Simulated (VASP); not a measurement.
# LiNb3 (Pm-3m) in VASP: relaxation of cell and atoms with PBE

Aim: the relaxation of cell and atoms of LiNb3 with PBE.

Program: VASP 6.6.1. These are calculated values, not measurements. Logs are shortened: lines on timing, memory, paths and dates and some standing lists are left out, and cuts for length are marked.

### Step 1. The cell of the first run

The structure is cubic, space group Pm-3m (No. 221). The conventional cell has a = 4.083 Å, b = 4.083 Å, c = 4.083 Å, α = 90.00°, β = 90.00°, γ = 90.00°. Around Li (site symmetry m-3m) lie 12 Nb at 2.89 Å. Around Nb (site symmetry 4/mmm) lie 4 Li at 2.89 Å and 8 Nb at 2.89 Å.

The cell was built by a generator and needn't be a form met in nature.

### Step 2. Relaxation of cell and atoms, PBE (species swapped into the Ce3Tl type (Pm-3m, No. 221))

Contents of INCAR:

```
ALGO = Normal
EDIFF = 1E-6
EDIFFG = -0.01
ENCUT = 600
GGA = PE
IBRION = 2
ISIF = 3
ISMEAR = 0
LASPH = True
LCHARG = False
LREAL = False
LWAVE = False
NELM = 100
NSW = 100
PREC = Accurate
SIGMA = 0.1
```

Contents of KPOINTS:

```
k-points
0
Gamma
  12 12 12
```

Contents of POSCAR:

```
LiNb3
1.0
    4.0826799140      0.0000000000      0.0000000000
    0.0000000000      4.0826799140      0.0000000000
    0.0000000000      0.0000000000      4.0826799140
Li Nb
1 3
Direct
    0.0000000000      0.0000000000      0.0000000000
    0.0000000000      0.5000000000      0.5000000000
    0.5000000000      0.0000000000      0.5000000000
    0.5000000000      0.5000000000      0.0000000000
```

Potentials or basis: VASP PAW PBE potentials, release 64 (Li_sv, Nb_sv).

Launch:

```
$ cat potpaw_PBE.64/Li_sv/POTCAR potpaw_PBE.64/Nb_sv/POTCAR > POTCAR
$ mpirun -np 1 vasp_std > vasp.out
```

OUTCAR:

```text
EDIFF = 1E-6
   EDIFFG = -0.01
   ENCUT = 600
   GGA = PE
   IBRION = 2
   ISIF = 3
   ISMEAR = 0
   LASPH = True
   LREAL = False
   NELM = 100
   NSW = 100
   PREC = Accurate

 ion  position               nearest neighbor table
   1  0.000  0.000  0.000-
   2  0.000  0.500  0.500-   3 2.89   4 2.89   4 2.89   3 2.89   3 2.89   4 2.89   4 2.89   3 2.89

   3  0.500  0.000  0.500-   2 2.89   4 2.89   4 2.89   2 2.89   4 2.89   4 2.89   2 2.89   2 2.89

   4  0.500  0.500  0.000-   2 2.89   3 2.89   2 2.89   3 2.89   3 2.89   3 2.89   2 2.89   2 2.89

  LATTYP: Found a simple cubic cell.
 ALAT       =     4.0826799140

  Lattice vectors:

 A1 = (   4.0826799140,   0.0000000000,   0.0000000000)
 A2 = (   0.0000000000,   4.0826799140,   0.0000000000)
 A3 = (   0.0000000000,   0.0000000000,   4.0826799140)

Analysis of symmetry for initial positions (statically):
=====================================================================
 Subroutine PRICEL returns:
 Original cell was already a primitive cell.

 Routine SETGRP: Setting up the symmetry group for a
 simple cubic supercell.

 Subroutine GETGRP returns: Found 48 space group operations
 (whereof 48 operations were pure point group operations)
 out of a pool of 48 trial point group operations.

The static configuration has the point symmetry O_h .

Analysis of symmetry for dynamics (positions and initial velocities):
=====================================================================
 Subroutine PRICEL returns:
 Original cell was already a primitive cell.

 Routine SETGRP: Setting up the symmetry group for a
 simple cubic supercell.

 Subroutine GETGRP returns: Found 48 space group operations
 (whereof 48 operations were pure point group operations)
 out of a pool of 48 trial point group operations.

The dynamic configuration has the point symmetry O_h .

 Subroutine INISYM returns: Found 48 space group operations
 (whereof 48 operations are pure point group operations),
 and found     1 'primitive' translations

----------------------------------------------------------------------------------------

                                     Primitive cell

  volume of cell :      68.0512

  direct lattice vectors                    reciprocal lattice vectors
     4.082679914  0.000000000  0.000000000     0.244937154  0.000000000  0.000000000
     0.000000000  4.082679914  0.000000000     0.000000000  0.244937154  0.000000000
     0.000000000  0.000000000  4.082679914     0.000000000  0.000000000  0.244937154

  length of vectors
     4.082679914  4.082679914  4.082679914     0.244937154  0.244937154  0.244937154

  position of ions in fractional coordinates (direct lattice)
     0.000000000  0.000000000  0.000000000
     0.000000000  0.500000000  0.500000000
     0.500000000  0.000000000  0.500000000
     0.500000000  0.500000000  0.000000000

  ion indices of the primitive-cell ions
   primitive index   ion index
                 1           1
                 2           2
                 3           3
                 4           4

----------------------------------------------------------------------------------------

 KPOINTS: k-points

Automatic generation of k-mesh.
 Grid dimensions read from file:
 generate k-points for:   12   12   12

 Generating k-lattice:

  Cartesian coordinates                     Fractional coordinates (reciprocal lattice)
     0.020411430  0.000000000  0.000000000     0.083333333  0.000000000  0.000000000
     0.000000000  0.020411430  0.000000000     0.000000000  0.083333333  0.000000000
     0.000000000  0.000000000  0.020411430     0.000000000  0.000000000  0.083333333

  Length of vectors
     0.020411430  0.020411430  0.020411430

  Shift w.r.t. Gamma in fractional coordinates (k-lattice)
     0.000000000  0.000000000  0.000000000

 Subroutine IBZKPT returns following result:
 ===========================================

 Found     84 irreducible k-points:

 Following reciprocal coordinates:
            Coordinates               Weight
  0.000000  0.000000  0.000000      1.000000
  0.083333  0.000000  0.000000      6.000000
  0.166667  0.000000  0.000000      6.000000
  0.250000  0.000000  0.000000      6.000000
  0.333333  0.000000  0.000000      6.000000
  0.416667  0.000000  0.000000      6.000000
[... 16 lines left out ...]
  0.333333  0.333333  0.000000     12.000000
  0.416667  0.333333  0.000000     24.000000
 [... further k-points ...]
   k-points           NKPTS =     84   k-points in BZ     NKDIM =     84   number of bands    NBANDS=     25
   number of dos      NEDOS =    301   number of ions     NIONS =      4
   total plane-waves  NPLWV =  46656
   dimension x,y,z NGX =    36 NGY =   36 NGZ =   36
   dimension x,y,z NGXF=    72 NGYF=   72 NGZF=   72
   ions per type =               1   3
   NGX,Y,Z   is equivalent  to a cutoff of  14.66, 14.66, 14.66 a.u.
   NGXF,Y,Z  is equivalent  to a cutoff of  29.32, 29.32, 29.32 a.u.
 SYSTEM =  unknown system
   PREC   = accura    normal or accurate (medium, high low for compatibility)
   ISTART =      0    job   : 0-new  1-cont  2-samecut
   ICHARG =      2    charge: 1-file 2-atom 10-const
   ISPIN  =      1    spin polarized calculation?
   LNONCOLLINEAR =      F non collinear calculations
   LSORBIT =      F    spin-orbit coupling
   LASPH  =      T    aspherical Exc in radial PAW
   ENCUT  =  600.0 eV  44.10 Ry    6.64 a.u.   8.15  8.15  8.15*2*pi/ulx,y,z
   NELM   =    100;   NELMIN=  2; NELMDL= -5     # of ELM steps
   EDIFF  = 0.1E-05   stopping-criterion for ELM
   LREAL  =      F    real-space projection
   EDIFFG = -.1E-01   stopping-criterion for IOM
   NSW    =    100    number of steps for IOM
   IBRION =      2    ionic relax: 0-MD 1-quasi-New 2-CG
   NFREE  =      1    steps in history (QN), initial steepest desc. (CG)
   ISIF   =      3    stress and relaxation
   ISYM   =      2    0-nonsym 1-usesym 2-fastsym
   POTIM  = 0.5000    time-step for ionic-motion
   TEBEG  =    0.0;   TEEND  =   0.0 temperature during run
   PSTRESS=    0.0 pullay stress
   NELECT =      42.0000    total number of electrons
   NUPDOWN=      -1.0000    fix difference up-down
   EMIN   =  10.00;   EMAX   =-10.00  energy-range for DOS
   EFERMI =   0.00;   METHOD = LEGACY
   ISMEAR =     0;   SIGMA  =   0.10  broadening in eV -4-tet -1-fermi 0-gaus
   EFERMI_NEDOS =   21; number of points for ismear=-14 and -15
   IALGO  =     38    algorithm
   IMIX   =      4    mixing-type and parameters
     AMIX     =   0.40;   BMIX     =  1.00
     AMIX_MAG =   1.60;   BMIX_MAG =  1.00
  volume/ion in A,a.u.               =      17.01       114.81
  Fermi-wavevector in a.u.,A,eV,Ry     =   1.393839  2.633974 26.433222  1.942787
  Thomas-Fermi vector in A             =   2.517446
   LORBIT       =      0    0 simple, 1 ext, 2 COOP (PROOUT), +10 PAW based schemes
   GGA     = PE    functional components
   LHFCALC =     F    Hartree Fock is set to
   AEXX    =    0.0000 exact exchange contribution
   IVDW    =     0    specifies the selected vdW correction
   LEPSILON=     F    determine dielectric tensor
   LRPA    =     F    only Hartree local field effects (RPA)
 conjugate gradient relaxation of ions
 non-spin polarized calculation
 Gauss-broadening in eV      SIGMA  =   0.10
  energy-cutoff  :      600.00
  volume of cell :       68.05
 maximum number of plane-waves:      2301
 NGX is ok and might be reduce to    36
   NGX = 17   NGY = 17   NGZ = 17

--------------------------------------- Ionic step        1  -------------------------------------------

 number of electron      41.9999995 magnetization

 Free energy of the ion-electron system (eV)
  ---------------------------------------------------
  ext. energy  EPLUGINS =         0.00000000
  ---------------------------------------------------
  free energy    TOTEN  =       -31.11229964 eV

  energy without entropy =      -31.08130169  energy(sigma->0) =      -31.09680067

------------------------ aborting loop because EDIFF is reached ----------------------------------------

  FORCE on cell =-STRESS in cart. coord.  units (eV):
  Direction    XX          YY          ZZ          XY          YZ          ZX
  --------------------------------------------------------------------------------------
  -------------------------------------------------------------------------------------
  Total        0.2634636      0.2634636      0.2634636      0.0000000     -0.0000000      0.0000000
  in kB        6.2029053      6.2029053      6.2029053      0.0000000     -0.0000000      0.0000000
  external PRESSURE =       6.2029053 kB  Pullay stress =       0.0000000 kB
[... 61 lines left out ...]
  energy  without entropy=      -31.0811565118  energy(sigma->0) =      -31.09677477

--------------------------------------- Ionic step        3  -------------------------------------------

 number of electron      41.9999996 magnetization

 Free energy of the ion-electron system (eV)
  ---------------------------------------------------
  ext. energy  EPLUGINS =         0.00000000
  ---------------------------------------------------
  free energy    TOTEN  =       -31.11295547 eV

  energy without entropy =      -31.08183750  energy(sigma->0) =      -31.09739649

 E-fermi :   9.1808     XC(G=0): -11.6164

 val. band max:        9.1736206744   @ k =   0.4167   0.4167   0.0000
 cond. band min:       9.1823547286   @ k =   0.3333   0.1667   0.0000
 fundamental gap:      0.0087340541
 Fermi energy:         9.1808042364

 k-point     1 :       0.0000    0.0000    0.0000
  band No.  band energies     occupation
      1     -45.4721      2.00000
      2     -45.1960      2.00000
      3     -45.1960      2.00000
      4     -35.1526      2.00000
      5     -21.9320      2.00000
      6     -21.9320      2.00000
[... 661 lines left out ...]
     24      10.4039      0.00000
     25      10.8705      0.00000

 [... further k-points ...]

------------------------ aborting loop because EDIFF is reached ----------------------------------------

  FORCE on cell =-STRESS in cart. coord.  units (eV):
  Direction    XX          YY          ZZ          XY          YZ          ZX
  --------------------------------------------------------------------------------------
  -------------------------------------------------------------------------------------
  Total       -0.0067112     -0.0067112     -0.0067112      0.0000000      0.0000000     -0.0000000
  in kB       -0.1572270     -0.1572270     -0.1572270      0.0000000      0.0000000     -0.0000000
  external PRESSURE =      -0.1572270 kB  Pullay stress =       0.0000000 kB
[... 19 lines left out ...]
  FREE ENERGIE OF THE ION-ELECTRON SYSTEM (eV)
  ---------------------------------------------------
  free  energy   TOTEN  =       -31.1129554749 eV

  energy  without entropy=      -31.0818374983  energy(sigma->0) =      -31.09739649

 reached required accuracy - stopping structural energy minimisation
```

Wall time 4.3 min (1 thread of Intel Xeon Platinum 8375C at 2.90GHz (Ice Lake), shared host); peak memory 0.3 GiB.

What came out:

* Free energy: -31.1130 eV
* Relaxed volume: 17.10 Å³/atom
* Relaxed cell: a = 4.089 Å, b = 4.089 Å, c = 4.089 Å, α = 90.00°, β = 90.00°, γ = 90.00°
* Space group after relaxing (to 0.05 Å): Pm-3m (No. 221)
* Energy gained by relaxing: 0.2 meV/atom
* Ionic steps: 3
* Pressure after relaxing: 0.0 GPa
* Band gap on the k mesh: none (metal or under the smearing width)

Step by step:
| step | energy change (eV) | largest force (eV/Å) | pressure (GPa) | volume (Å³) |
| --- | --- | --- | --- | --- |
| 1 | 0.0000 | 0.0000 | 0.62 | 68.05 |
| 2 | -0.0001 | 0.0000 | -0.57 | 68.70 |
| 3 | -0.0007 | 0.0000 | -0.02 | 68.39 |

Final structure:
```cif
data_structure
_symmetry_space_group_name_H-M 'P 1'
_symmetry_Int_Tables_number 1
_cell_length_a 4.0894
_cell_length_b 4.0894
_cell_length_c 4.0894
_cell_angle_alpha 90.000
_cell_angle_beta 90.000
_cell_angle_gamma 90.000
_cell_volume 68.39
loop_
_atom_site_label
_atom_site_type_symbol
_atom_site_fract_x
_atom_site_fract_y
_atom_site_fract_z
_atom_site_occupancy
Li1 Li 0.00000 0.00000 0.00000 1
Nb1 Nb 0.00000 0.50000 0.50000 1
Nb2 Nb 0.50000 0.00000 0.50000 1
Nb3 Nb 0.50000 0.50000 0.00000 1
```

Caveat: the cutoff is under 1.25 times the usual one of these potentials, so pressure, stress and relaxed cells hold a basis-set (Pulay) error.
